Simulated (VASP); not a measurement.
# Black phosphorene monolayer: relaxation and electronic structure

Aim: model black phosphorene monolayer by a slab and find how far its highest filled level lies below the vacuum.

Program: VASP 6.6.1. Level of theory: PBE with D3(BJ); plane waves and PAW (P). Results are calculated unless marked as measured.

Most raw output is cut from this account.

### Step 1. The starting structure

The cell holds 4 atoms: 4 P. Cell: a = 4.620 Å, b = 3.300 Å, c = 20.240 Å, α = 90.0°, β = 90.0°, γ = 90.0°. Vacuum lies along c.

Structure file:

```
P
1.0
     4.62000    0.00000    0.00000
     0.00000    3.30000    0.00000
     0.00000    0.00000   20.24000
P
4
Direct
  0.09000 0.00000 0.44466
  0.41000 0.50000 0.44960
  0.91000 0.00000 0.55534
  0.59000 0.50000 0.55040
```

### Step 2. Relaxing the slab

The sheet's cell relaxes in its plane with the atoms, while the vacuum is kept.

Input file INCAR:

```
SYSTEM = P
PREC = Normal
ENCUT = 400
EDIFF = 1E-05
NELM = 120
ISMEAR = -1
SIGMA = 0.05
LREAL = .FALSE.
ALGO = Fast
GGA = PE
IVDW = 12
NBANDS = 16
LORBIT = 11
LWAVE = .FALSE.
LCHARG = .FALSE.
KPAR = 2
IBRION = 2
NSW = 40
ISIF = 3
EDIFFG = -0.02
POTIM = 0.4
IDIPOL = 3
LDIPOL = .TRUE.
DIPOL = 0.5 0.5 0.5
LATTICE_CONSTRAINTS = .TRUE. .TRUE. .FALSE.
```

Input file POSCAR:

```
P
1.0
    4.6200000000      0.0000000000      0.0000000000
    0.0000000000      3.3000000000      0.0000000000
    0.0000000000      0.0000000000     20.2400000000
P
4
Direct
    0.0900000000      0.0000000000      0.4446640316
    0.4100000000      0.5000000000      0.4496047431
    0.9100000000      0.0000000000      0.5553359684
    0.5900000000      0.5000000000      0.5503952569
```

Input file KPOINTS:

```
Automatic mesh
0
Gamma
8 10 1
0 0 0
```

The projector-augmented-wave data sets are P (PBE family, release 64).

Command:

```
$ mpirun -np 2 vasp_std
```

Elapsed: 80 s, on 2 MPI ranks of AMD EPYC 9R45, shared host; peak memory 0.43 GiB; 2.4 min of CPU time.

The gap is read on the k-mesh alone, so it is an upper bound where the band edges lie off the mesh. The run keeps the 4 symmetry operations of its start, so it cannot find a distortion of lower symmetry.

Step by step:

```tsv
step	energy less that of the first step (eV)	largest force (eV/Å)	pressure (GPa)	volume (Å³)
1	0.0000	1.1178	-0.55	308.58
2	-0.1027	0.5295	-0.06	302.18
3	-0.1100	0.3968	0.12	300.06
4	-0.1203	0.1677	-0.18	302.76
5	-0.1219	0.1249	-0.11	302.04
6	-0.1251	0.0611	-0.05	301.05
7	-0.1265	0.1261	0.04	299.73
8	-0.1283	0.0946	0.02	298.60
9	-0.1299	0.0661	0.01	295.40
10	-0.1300	0.0579	0.02	296.02
11	-0.1298	0.0628	-0.07	296.25
12	-0.1302	0.0089	-0.03	296.12
13	-0.1302	0.0159	0.01	295.57
```

```tsv
cell as run	before	after	change
a (Å)	4.620	4.439	-3.9 %
b (Å)	3.300	3.290	-0.3 %
```

The atoms that moved most (Å, along periodic axes as changes of fractional coordinates times the final cell, across vacuum about the mean position):

```tsv
atom	dx	dy	dz	length
P3	0.033	0.000	-0.061	0.069
P1	-0.033	0.000	0.061	0.069
P4	-0.031	0.000	0.039	0.050
P2	0.031	0.000	-0.039	0.050
```

The relaxed structure:

```
P
1.0
     4.43939    0.00000    0.00000
     0.00000    3.28951    0.00000
     0.00000    0.00000   20.24000
P
4
Direct
  0.08265 0.00000 0.44768
  0.41709 0.50000 0.44766
  0.91735 0.00000 0.55232
  0.58291 0.50000 0.55234
```

This step gave:

* electronic cycles: 86
* electrons: 20
* free energy (TOTEN): -22.43 eV
* Fermi energy: -1.703 eV
* labelled metallic, from the levels on this mesh: no
* dipole moment: 0, 0, 0 e·Å
* gap on the k-mesh: 0.7409 eV
* least direct gap on the k-mesh: 0.7409 eV

The run ended after 13 ionic steps, 0.130 eV below its first step, once forces and stress met EDIFFG = -0.02.

Only the dipole across the slab is computed (IDIPOL = 3); zeros along the plane are no results.

### Step 3. Vacuum level and density of states

A static run writes the electrostatic potential without exchange and correlation (LVHAR), which is flat in the vacuum and gives the level to count from. The dipole correction cancels the field that unlike faces would set up across the vacuum.

Input file INCAR:

```
SYSTEM = P
PREC = Normal
ENCUT = 340
EDIFF = 1E-06
NELM = 120
ISMEAR = -1
SIGMA = 0.05
LREAL = .FALSE.
ALGO = Fast
GGA = PE
IVDW = 12
NBANDS = 24
LORBIT = 11
LWAVE = .FALSE.
LCHARG = .TRUE.
IDIPOL = 3
LDIPOL = .TRUE.
DIPOL = 0.5 0.5 0.5
LVHAR = .TRUE.
LVACPOTAV = .TRUE.
LELF = .TRUE.
NEDOS = 1500
```

Input file POSCAR:

```
P
1.0
    4.4393869838      0.0000000000      0.0000000000
    0.0000000000      3.2895064626      0.0000000000
    0.0000000000      0.0000000000     20.2400000000
P
4
Direct
    0.0826516467      0.0000000000      0.4476830114
    0.4170898279      0.5000000000      0.4476572422
    0.9173483533      0.0000000000      0.5523169886
    0.5829101721      0.5000000000      0.5523427578
```

KPOINTS is that of step 2.

Input file KPOINTS_OPT:

```
Line mode
14
Line-mode
Reciprocal
  0.00000000   0.00000000   0.00000000 GAMMA
 -0.50000000   0.00000000   0.00000000 X

 -0.50000000   0.00000000   0.00000000 X
 -0.50000000  -0.50000000   0.00000000 S

 -0.50000000  -0.50000000   0.00000000 S
  0.00000000  -0.50000000   0.00000000 Y

  0.00000000  -0.50000000   0.00000000 Y
  0.00000000   0.00000000   0.00000000 GAMMA

  0.00000000   0.00000000   0.00000000 GAMMA
 -0.50000000  -0.50000000   0.00000000 S
```

Command:

```
$ mpirun -np 2 vasp_std
```

Run time: 44 s. Hardware: 2 MPI ranks; peak memory 0.38 GiB.

Within 0.02 Å the cell has space group Pmna; at a tight tolerance a small distortion makes it P2/m.

Numbers from this step:

| Item | Value |
| --- | --- |
| electronic cycles | 21 |
| free energy (TOTEN) | -22.42 eV |
| Fermi energy | -1.701 eV |
| least gap on mesh and path | 0.7385 eV |
| least direct gap on mesh and path | 0.7405 eV |
| vacuum levels | 2.828, 2.828 eV |
| ionisation potentials of the upper and lower face | 4.913, 4.913 eV |
| electron affinities of the upper and lower face | 4.175, 4.175 eV |

The electronic bands at the labelled points (eV, zero at the valence-band top; v1 is the highest filled band, c1 the lowest empty one):

```tsv
point	v4	v3	v2	v1	c1	c2	c3	c4
Γ	-3.47	-1.88	-1.76	0.00	0.74	1.58	2.75	3.47
0.46 of the way	-3.24	-1.93	-1.33	-0.71	1.73	1.96	2.23	3.20
X	-2.57	-2.57	-1.05	-1.05	2.12	2.12	3.50	3.50
0.54 of the way	-2.97	-2.96	-1.57	-1.57	2.91	2.91	3.63	3.63
S	-4.87	-4.87	-1.31	-1.30	2.41	2.42	4.26	4.26
0.46 of the way	-3.90	-3.89	-1.41	-1.41	1.93	1.94	3.06	3.06
Y	-2.75	-2.75	-2.04	-2.04	1.29	1.29	1.95	1.96
0.46 of the way	-3.97	-2.96	-1.72	-0.57	1.14	1.55	3.02	3.39
Γ	-3.47	-1.88	-1.76	0.00	0.74	1.58	2.75	3.47
0.46 of the way	-3.51	-2.77	-1.52	-1.17	2.07	2.28	2.58	4.68
S	-4.87	-4.87	-1.31	-1.30	2.41	2.42	4.26	4.26
```

The density of states has structure finer than the step of the table below, so its rows give means over 1 eV, whole bins alone (the curve runs from -12.0 to 8.64 eV). Peaks (eV: height): total -1.4: 4.52, 2.7: 4.98, 5.0: 5.02, 6.0: 4.70, 6.8: 5.48, 7.4: 6.13, 7.7: 6.32; P s -11.5: 0.487, -9.2: 1.09, -8.6: 0.627, -7.8: 0.338, -7.0: 0.556, -4.5: 0.415, 2.7: 0.334; P p -5.0: 1.18, -3.5: 1.15, -3.1: 1.58, -1.8: 1.19, -1.4: 1.81, 2.7: 1.50, 3.6: 1.30.

Means over bins of 0.073 eV. The density of states by energy, zero at the valence-band top; means over each step; values in states/eV/cell:

```tsv
energy (eV)	total	P s	P p
-11	0.310	0.150	0.0281
-10	0.889	0.392	0.115
-9	1.48	0.649	0.180
-8	0.670	0.268	0.102
-7	0.486	0.184	0.0895
-6	1.15	0.0894	0.401
-5	2.31	0.161	0.883
-4	1.88	0.180	0.660
-3	2.49	0.146	1.01
-2	1.99	0.0935	0.801
-1	2.24	0.121	0.924
0	0.270	0.0118	0.122
1	0.798	0.0549	0.201
2	2.38	0.183	0.623
3	3.53	0.206	1.10
4	2.47	0.0964	0.801
5	3.47	0.0883	0.673
6	3.84	0.0402	0.406
7	4.84	0.0809	0.468
8	4.74	0.0566	0.382
```

Zero at the Fermi level. Table of planar average of the electrostatic potential by height:

```tsv
height (Å)	planar average of the electrostatic potential (eV)
0.0	4.53
0.5	4.53
1.0	4.53
1.5	4.53
2.0	4.53
2.5	4.53
3.0	4.53
3.5	4.53
4.0	4.53
4.5	4.53
5.0	4.53
5.5	4.53
6.0	4.52
6.5	4.50
7.0	4.40
7.5	3.96
8.0	1.98
8.5	-6.78
9.0	-18.2
9.5	-11.3
10.0	-1.06
10.5	-4.58
11.0	-17.2
11.5	-13.9
12.0	-0.458
12.5	3.35
13.0	4.27
13.5	4.47
14.0	4.52
14.5	4.53
15.0	4.53
15.5	4.53
16.0	4.53
16.5	4.53
17.0	4.53
17.5	4.53
18.0	4.53
18.5	4.53
19.0	4.53
19.5	4.53
20.0	4.53
```

ELF in the ca plane at fractional y = 0.000, with atoms of P within 0.2 Å of it. It is the smooth field of the valence electrons, not physical close to the nuclei.

Ten even steps from '0' (0.00) to '9' (0.97), each cell a mean:
```
00000000000000000014799998888625899741000000
00000000000000000001478998666534787520000000
00000000000000000000023554234555553200000000
00000000000000000000000000012454321000000000
00000000000000000000000000001232100000000000
00000000000000000000000000000111000000000000
00000000000000000000000112110000000000000000
00000000000000000000001234421000000000000000
00000000000000000000023456542112210000000000
00000000000000000001357644565568875310000000
00000000000000000013689852577889999731000000
00000000000000000025799985789878999852000000
```
Columns run along c (16.0 Å, from fractional 0.01 to 0.80 of the cell), rows up along a (4.4 Å). Atoms in or near the plane, at fractional coordinates: P at (0.45, 0.08), P at (0.55, 0.92).

Electrostatic potential energy in the ca plane at fractional y = 0.000, with atoms of P within 0.2 Å of it. With pseudopotentials it is smooth inside the atoms' cores, unlike the true potential.

Ten even steps from '0' (-57 eV) to '9' (3 eV), each cell a mean:
```
99999999999999999999999732686000179999999999
99999999999999999999999988886100289999999999
99999999999999999999999999998523689999999999
99999999999999999999999999999888899999999999
99999999999999999999999999999999999999999999
99999999999999999999999999999999999999999999
99999999999999999999999999999999999999999999
99999999999999999999999988999999999999999999
99999999999999999999999766789999999999999999
99999999999999999999998400379999999999999999
99999999999999999999997100068766899999999999
99999999999999999999998200177300489999999999
```
Columns run along c (16.0 Å, from fractional 0.01 to 0.80 of the cell; values clipped at the 3rd and 97th percentile), rows up along a (4.4 Å). Atoms in or near the plane, at fractional coordinates: P at (0.45, 0.08), P at (0.55, 0.92).

Valence density in the ca plane at fractional y = 0.000, with atoms of P within 0.2 Å of it. It is the smooth field of the valence electrons, not physical close to the nuclei.

Values in e/Å³, 7 rows by 16 columns, each cell a mean:
```
0.00 0.00 0.00 0.00 0.00 0.00 0.00 0.05 0.43 0.56 0.57 0.28 0.23 0.01 0.00 0.00
0.00 0.00 0.00 0.00 0.00 0.00 0.00 0.02 0.10 0.15 0.39 0.50 0.12 0.01 0.00 0.00
0.00 0.00 0.00 0.00 0.00 0.00 0.00 0.01 0.04 0.06 0.16 0.21 0.05 0.00 0.00 0.00
0.00 0.00 0.00 0.00 0.00 0.00 0.00 0.01 0.08 0.10 0.07 0.08 0.02 0.00 0.00 0.00
0.00 0.00 0.00 0.00 0.00 0.00 0.00 0.03 0.21 0.30 0.09 0.05 0.02 0.00 0.00 0.00
0.00 0.00 0.00 0.00 0.00 0.00 0.00 0.06 0.43 0.49 0.27 0.22 0.05 0.00 0.00 0.00
0.00 0.00 0.00 0.00 0.00 0.00 0.00 0.08 0.50 0.43 0.67 0.62 0.17 0.01 0.00 0.00
```
Columns run along c (16.0 Å, from fractional 0.01 to 0.80 of the cell), rows up along a (4.4 Å). Atoms in or near the plane, at fractional coordinates: P at (0.45, 0.08), P at (0.55, 0.92).

The density of states holds every band computed, so its fall toward the upper end of the range is no gap.

The vacuum level lies 4.91 eV above the highest filled level at the upper face; both faces agree, as the slab has next to no dipole.

The program found no field-free point at its default tolerance, but its printed level agrees with the flat part of the planar average.

### Step 4. The slab in a field, field -0.1

A field across the slab, with the atoms held, gives the electronic response: the dipole changes linearly with the field, and the energy has a linear term from the slab's own dipole and a quadratic one from its polarisability.

Input file INCAR:

```
SYSTEM = P
PREC = Normal
ENCUT = 340
EDIFF = 1E-06
NELM = 120
ISMEAR = -1
SIGMA = 0.05
LREAL = .FALSE.
ALGO = Fast
GGA = PE
IVDW = 12
NBANDS = 16
LORBIT = 11
LWAVE = .FALSE.
LCHARG = .FALSE.
KPAR = 2
IDIPOL = 3
LDIPOL = .TRUE.
DIPOL = 0.5 0.5 0.5
EFIELD = -0.1
LVHAR = .TRUE.
```

POSCAR is that of step 3.

KPOINTS is that of step 3.

Command:

```
$ mpirun -np 2 vasp_std
```

Elapsed: 15 s, on 2 MPI ranks; peak memory 0.35 GiB; 26 s of CPU time.

This step gave:

| Property | Result |
| --- | --- |
| electronic cycles | 22 |
| Fermi energy | -1.702 eV |
| dipole moment | 0, 0, -0.03701 e·Å |
| gap on the k-mesh | 0.7401 eV |
| least direct gap on the k-mesh | 0.7401 eV |

Zero at the Fermi level. Planar average of the electrostatic potential against height:

height (Å), planar average of the electrostatic potential (eV) and a bar from the least value:
```
      0.0        4.5 #############################
      0.5        3.8 ############################
      1.0        3.8 ############################
      1.5        3.9 ############################
      2.0        3.9 ############################
      2.5        4.0 ############################
      3.0        4.0 ############################
      3.5        4.1 #############################
      4.0        4.1 #############################
      4.5        4.2 #############################
      5.0        4.2 #############################
      5.5        4.3 #############################
      6.0        4.3 #############################
      6.5        4.4 #############################
      7.0        4.3 #############################
      7.5        3.9 ############################
      8.0        2.0 ##########################
      8.5       -6.8 ###############
      9.0      -18.2 
      9.5      -11.3 #########
     10.0       -1.1 ######################
     10.5       -4.6 #################
     11.0      -17.2 #
     11.5      -13.9 ######
     12.0       -0.4 #######################
     12.5        3.4 ############################
     13.0        4.3 #############################
     13.5        4.6 #############################
     14.0        4.7 #############################
     14.5        4.7 #############################
     15.0        4.8 #############################
     15.5        4.8 #############################
     16.0        4.9 ##############################
     16.5        4.9 ##############################
     17.0        5.0 ##############################
     17.5        5.0 ##############################
     18.0        5.1 ##############################
     18.5        5.1 ##############################
     19.0        5.2 ##############################
     19.5        5.2 ##############################
     20.0        5.1 ##############################
```

VASP counts the dipole in electrons times Å, so a positive number points the physical dipole along −c. A positive EFIELD is likewise a physical field along −c.

Energy at zero smearing: -22.42271 eV.

### Step 5. The slab in a field, field 0.1

INCAR: that of step 4 with these lines changed.

```diff
@@ -19,3 +19,3 @@
 DIPOL = 0.5 0.5 0.5
-EFIELD = -0.1
+EFIELD = 0.1
 LVHAR = .TRUE.
```

POSCAR is that of step 4.

KPOINTS is that of step 4.

Command:

```
$ mpirun -np 2 vasp_std
```

Elapsed: 14 s, on 2 MPI ranks; peak memory 0.35 GiB; 25 s of CPU time.

This step gave:

| Property | Result |
| --- | --- |
| dipole moment | 0, 0, 0.03701 e·Å |

Zero at the Fermi level. Table of planar average of the electrostatic potential by height:

```tsv
height (Å)	planar average of the electrostatic potential (eV)
0.0	4.53
0.5	5.26
1.0	5.21
1.5	5.16
2.0	5.11
2.5	5.06
3.0	5.01
3.5	4.96
4.0	4.91
4.5	4.86
5.0	4.81
5.5	4.76
6.0	4.71
6.5	4.64
7.0	4.49
7.5	4.01
8.0	2.00
8.5	-6.77
9.0	-18.2
9.5	-11.3
10.0	-1.06
10.5	-4.58
11.0	-17.2
11.5	-13.9
12.0	-0.471
12.5	3.32
13.0	4.20
13.5	4.36
14.0	4.36
14.5	4.32
15.0	4.27
15.5	4.22
16.0	4.17
16.5	4.12
17.0	4.07
17.5	4.02
18.0	3.97
18.5	3.92
19.0	3.87
19.5	3.82
20.0	3.95
```

Energy at zero smearing: -22.42271 eV.

### Step 6. Putting the energies together

This step: slab, PBE + D3(BJ); plane waves and PAW (VASP 6.6.1).

Derived from the runs above.

Numbers from this step:

```
polarisability per area of the slab or monolayer : 0.3649 Å
ionisation potential at the upper face           : 4.913 eV
```

VASP counts both for electrons: a positive EFIELD is a field along -c, and a positive dipole, in electrons times A, points along -c. Field, by row:

```tsv
EFIELD (eV/Å)	dipole along z (e Å)	energy change (eV)
-0.1	-0.03701	-0.001849
0	0	0
0.1	0.03701	-0.001849
```

The polarisability is the slope of the dipole against the field, as a volume for each unit of area.

### Step 7. Outcome

```json
{
 "ionisation potential of the slab": "4.91 eV",
 "polarisability per area of the slab or monolayer": "0.365 Å"
}
```

What this shows: The ionisation potential is 4.91 eV at both faces. The atom that ends on top (P) moved outwards by 0.04 Å, counted from the mean of all atoms. Semilocal band edges put the ionisation potential too low and the gap too small. The slab has a gap, so the level below the vacuum is counted from the highest filled level.

[Lines on the potential files, build, host, timing and source positions are cut from VASP's logs without a mark.]

[Logs are printed without paths, hosts, clocks, repeated set-up lines and the standing remarks that a program may print on its own settings, such as how far it seeks lower states.]

[Hosts, paths, dates, database ids (printed as entryN), source tags and the programs' standing remarks are cut or masked in the printed files.]

[In band tables of VASP the shares of atoms and orbitals are scaled to a sum of 1 inside the atoms' spheres.]

[Runs that stopped without an error message from VASP are left out.]
